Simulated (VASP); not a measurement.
Level of theory: TPSS meta-GGA, VASP's PBE PAW potentials (set 64) (plane waves; VASP 6.6.1).

VASP ran on this input.

INCAR:
```
ALGO = Normal
EDIFF = 1E-7
EDIFFG = -0.01
ENCUT = 520
IBRION = 2
ISIF = 4
ISMEAR = 1
LASPH = .TRUE.
LCHARG = .FALSE.
LMIXTAU = .TRUE.
LREAL = .FALSE.
LWAVE = .FALSE.
METAGGA = TPSS
NELM = 100
NSW = 30
PREC = Accurate
SIGMA = 0.1
SYSTEM = AlB2
```

File POSCAR:
```
AlB2
1.0
  1.5147509595  -2.6236251575   0.0000000000
  1.5147509595   2.6236251575   0.0000000000
  0.0000000000   0.0000000000   3.3093990547
Al B
1 2
direct
  0.0000000000   0.0000000000   1.0000000000
  0.3333330000   0.6666670000   0.5000000000
  0.6666670000   0.3333330000   0.5000000000
```

**KPOINTS**
```
Automatic mesh
0
Gamma
12 12 9
0 0 0
```

POTCAR, in this order: Al B (PBE.64 set). Program: vasp_std.

Output

OUTCAR:
```
 ion  position               nearest neighbor table
   1  0.000  0.000  0.000-   2 2.41   3 2.41   2 2.41   3 2.41   3 2.41   3 2.41   2 2.41   2 2.41
                             3 2.41   3 2.41   2 2.41   2 2.41
   2  0.333  0.667  0.500-   3 1.75   3 1.75   3 1.75   1 2.41   1 2.41   1 2.41   1 2.41   1 2.41
                             1 2.41
   3  0.667  0.333  0.500-   2 1.75   2 1.75   2 1.75   1 2.41   1 2.41   1 2.41   1 2.41   1 2.41
                             1 2.41
  LATTYP: Found a hexagonal cell.
 ALAT       =     3.0295015162
 C/A-ratio  =     1.0923906250
 Subroutine PRICEL returns:
 Original cell was already a primitive cell.
 Subroutine GETGRP returns: Found 24 space group operations
The static configuration has the point symmetry D_6h.
The dynamic configuration has the point symmetry D_6h.
 Subroutine INISYM returns: Found 24 space group operations
 Subroutine IBZKPT returns following result:
 Found     95 irreducible k-points:

 Following reciprocal coordinates:
            Coordinates               Weight
  0.000000  0.000000  0.000000      1.000000
  0.083333 -0.000000  0.000000      6.000000
  0.166667 -0.000000  0.000000      6.000000
  0.250000 -0.000000  0.000000      6.000000
  0.333333 -0.000000  0.000000      6.000000
  0.416667 -0.000000  0.000000      6.000000
  0.500000 -0.000000  0.000000      3.000000
  0.083333  0.083333  0.000000      6.000000
  0.166667  0.083333  0.000000     12.000000
  0.250000  0.083333  0.000000     12.000000
  0.333333  0.083333  0.000000     12.000000
  0.416667  0.083333  0.000000     12.000000
  0.166667  0.166667  0.000000      6.000000
  0.250000  0.166667  0.000000     12.000000
  0.333333  0.166667  0.000000     12.000000
  0.416667  0.166667  0.000000      6.000000
  0.250000  0.250000  0.000000      6.000000
  0.333333  0.250000  0.000000     12.000000
  0.333333  0.333333  0.000000      2.000000
  0.000000  0.000000  0.111111      2.000000
  0.083333 -0.000000  0.111111     12.000000
  0.166667 -0.000000  0.111111     12.000000
  0.250000 -0.000000  0.111111     12.000000
  0.333333 -0.000000  0.111111     12.000000
  0.416667 -0.000000  0.111111     12.000000
  0.500000 -0.000000  0.111111      6.000000
  0.083333  0.083333  0.111111     12.000000
  0.166667  0.083333  0.111111     24.000000
  0.250000  0.083333  0.111111     24.000000
  0.333333  0.083333  0.111111     24.000000
  0.416667  0.083333  0.111111     24.000000
  0.166667  0.166667  0.111111     12.000000
  0.250000  0.166667  0.111111     24.000000
  0.333333  0.166667  0.111111     24.000000
  0.416667  0.166667  0.111111     12.000000
  0.250000  0.250000  0.111111     12.000000
  0.333333  0.250000  0.111111     24.000000
  0.333333  0.333333  0.111111      4.000000
  0.000000  0.000000  0.222222      2.000000
  0.083333 -0.000000  0.222222     12.000000
   k-points           NKPTS =     95   k-points in BZ     NKDIM =     95   number of bands    NBANDS=      8
   number of dos      NEDOS =    301   number of ions     NIONS =      3
   total plane-waves  NPLWV =  16128
   dimension x,y,z NGX =    24 NGY =   24 NGZ =   28
   dimension x,y,z NGXF=    48 NGYF=   48 NGZF=   56
   ions per type =               1   2
   PREC   = accura    normal or accurate (medium, high low for compatibility)
   ISTART =      0    job   : 0-new  1-cont  2-samecut
   ICHARG =      2    charge: 1-file 2-atom 10-const
   ISPIN  =      1    spin polarized calculation?
   LNONCOLLINEAR =      F non collinear calculations
   LSORBIT =      F    spin-orbit coupling
   INIWAV =      1    electr: 0-lowe 1-rand  2-diag
   ENCUT  =  520.0 eV  38.22 Ry    6.18 a.u.   5.63  5.63  6.15*2*pi/ulx,y,z
...
```

### OSZICAR
```
       N       E                     dE             d eps       ncg     rms          rms(c)
DAV:   1     0.453339544094E+02    0.45334E+02   -0.51765E+03  2272   0.152E+03
DAV:   2    -0.531593644783E+01   -0.50650E+02   -0.49666E+02  2744   0.287E+02
DAV:   3    -0.854376449581E+01   -0.32278E+01   -0.30968E+01  2800   0.868E+01
DAV:   4    -0.865365431228E+01   -0.10989E+00   -0.10920E+00  2912   0.157E+01
DAV:   5    -0.865644388426E+01   -0.27896E-02   -0.27665E-02  2896   0.237E+00    0.592E+00
DAV:   6     0.187215618067E+03    0.19587E+03   -0.13626E+05  1520   0.400E+06    0.378E+00
DAV:   7    -0.237772519304E+02   -0.21099E+03   -0.21975E+01  1680   0.665E+01    0.108E+00
DAV:   8    -0.238104531670E+02   -0.33201E-01   -0.84479E-02  2592   0.371E+00    0.978E-01
DAV:   9    -0.238106333020E+02   -0.18014E-03   -0.38796E-02  1864   0.182E+00    0.350E-01
DAV:  10    -0.237948236438E+02    0.15810E-01   -0.50392E-02  1704   0.220E+00    0.261E-01
DAV:  11    -0.238224676395E+02   -0.27644E-01   -0.32088E-02  1712   0.175E+00    0.125E-01
DAV:  12    -0.238238805154E+02   -0.14129E-02   -0.93376E-04  2040   0.377E-01    0.360E-02
DAV:  13    -0.238245673679E+02   -0.68685E-03   -0.65746E-04  1800   0.237E-01    0.961E-03
DAV:  14    -0.238246963428E+02   -0.12897E-03   -0.84423E-05  1760   0.126E-01    0.123E-02
DAV:  15    -0.238246968548E+02   -0.51203E-06   -0.46468E-06  2504   0.244E-02    0.883E-03
DAV:  16    -0.238246976731E+02   -0.81829E-06   -0.11172E-06  1752   0.117E-02    0.491E-03
DAV:  17    -0.238246974558E+02    0.21731E-06   -0.23960E-07  1648   0.703E-03    0.237E-03
DAV:  18    -0.238246976698E+02   -0.21398E-06   -0.17118E-08  1008   0.177E-03    0.988E-04
DAV:  19    -0.238246975810E+02    0.88728E-07   -0.45941E-09   992   0.766E-04
   1 F= -.23824698E+02 E0= -.23824355E+02  d E =-.238247E+02
       N       E                     dE             d eps       ncg     rms          rms(c)
DAV:   1    -0.238266772263E+02   -0.19796E-02   -0.25783E-02  2224   0.141E+00    0.116E-01
DAV:   2    -0.238260602850E+02    0.61694E-03   -0.13426E-03  1968   0.255E-01    0.601E-02
DAV:   3    -0.238260490196E+02    0.11265E-04   -0.51318E-04  1960   0.149E-01    0.222E-02
DAV:   4    -0.238260270576E+02    0.21962E-04   -0.35401E-05  1888   0.574E-02    0.848E-03
DAV:   5    -0.238260372097E+02   -0.10152E-04   -0.42479E-05  1768   0.661E-02    0.584E-03
DAV:   6    -0.238260464306E+02   -0.92210E-05   -0.14671E-05  1720   0.367E-02    0.208E-03
DAV:   7    -0.238260469924E+02   -0.56181E-06   -0.20366E-06  1800   0.132E-02    0.113E-03
DAV:   8    -0.238260472996E+02   -0.30713E-06   -0.53135E-07  1648   0.728E-03    0.238E-04
DAV:   9    -0.238260473819E+02   -0.82284E-07   -0.15692E-08   912   0.174E-03
   2 F= -.23826047E+02 E0= -.23825886E+02  d E =-.134980E-02
       N       E                     dE             d eps       ncg     rms          rms(c)
DAV:   1    -0.238261549377E+02   -0.10764E-03   -0.17611E-03  2208   0.370E-01    0.284E-02
DAV:   2    -0.238261132483E+02    0.41689E-04   -0.92312E-05  2000   0.667E-02    0.143E-02
DAV:   3    -0.238261121619E+02    0.10864E-05   -0.35236E-05  1944   0.383E-02    0.525E-03
DAV:   4    -0.238261108271E+02    0.13349E-05   -0.25558E-06  1880   0.148E-02    0.214E-03
DAV:   5    -0.238261116336E+02   -0.80652E-06   -0.31600E-06  1776   0.167E-02    0.149E-03
DAV:   6    -0.238261122353E+02   -0.60170E-06   -0.10532E-06  1720   0.897E-03    0.508E-04
DAV:   7    -0.238261122886E+02   -0.53328E-07   -0.13074E-07   960   0.315E-03
   3 F= -.23826112E+02 E0= -.23826005E+02  d E =-.141471E-02
```

OUTCAR:
```
------------------------ aborting loop because EDIFF is reached ----------------------------------------
  FORCE on cell =-STRESS in cart. coord.  units (eV):
  Direction    XX          YY          ZZ          XY          YZ          ZX
  --------------------------------------------------------------------------------------
  Total       -0.7454283     -0.7454280     -0.7609083      0.0000000     -0.0000000     -0.0000000
  in kB      -45.4040196    -45.4040041    -46.3469055      0.0000000     -0.0000000     -0.0000000
  external PRESSURE =     -45.7183097 kB  Pullay stress =       0.0000000 kB
  volume of cell :       26.30
      direct lattice vectors                 reciprocal lattice vectors
     1.510359712 -2.616019314 -0.000000000     0.331046966 -0.191130087  0.000000000
     1.510359712  2.616019314 -0.000000000     0.331046966  0.191130087  0.000000000
     0.000000000  0.000000000  3.328670621     0.000000000  0.000000000  0.300420232
 POSITION                                       TOTAL-FORCE (eV/Angst)
 -----------------------------------------------------------------------------------
      0.00000     -0.00000     -0.00000         0.000000     -0.000000      0.000000
      1.51036      0.87201      1.66434         0.000000     -0.000000      0.000000
      1.51036     -0.87201      1.66434         0.000000      0.000000      0.000000
 -----------------------------------------------------------------------------------
    total drift:                                0.000000     -0.000000      0.000000
  FREE ENERGIE OF THE ION-ELECTRON SYSTEM (eV)
  ---------------------------------------------------
  free  energy   TOTEN  =       -23.8261122886 eV

  energy  without entropy=      -23.8257901783  energy(sigma->0) =      -23.82600492

 reached required accuracy - stopping structural energy minimisation
```
(Selected blocks of OUTCAR.)

File CONTCAR:
```
AlB2
   1.00000000000000
     1.5103597119818635   -2.6160193135719081   -0.0000000000000000
     1.5103597119818635    2.6160193135719081   -0.0000000000000000
     0.0000000000000000    0.0000000000000000    3.3286706207121242
  Al              B
     1     2
Direct
     0.0000000000000000    0.0000000000000000    0.0000000000000000
     0.3333330000000032    0.6666669999999968    0.5000000000000000
     0.6666669999999968    0.3333330000000032    0.5000000000000000
```

The compound is AlB2 in the AlB2 type structure. This cell is one point of a volume scan, at 1.03 of the reference volume. Symmetry was kept, so distortions that lower it aren't found. The electron count is odd and the run is not spin-polarised, which forces a metal.
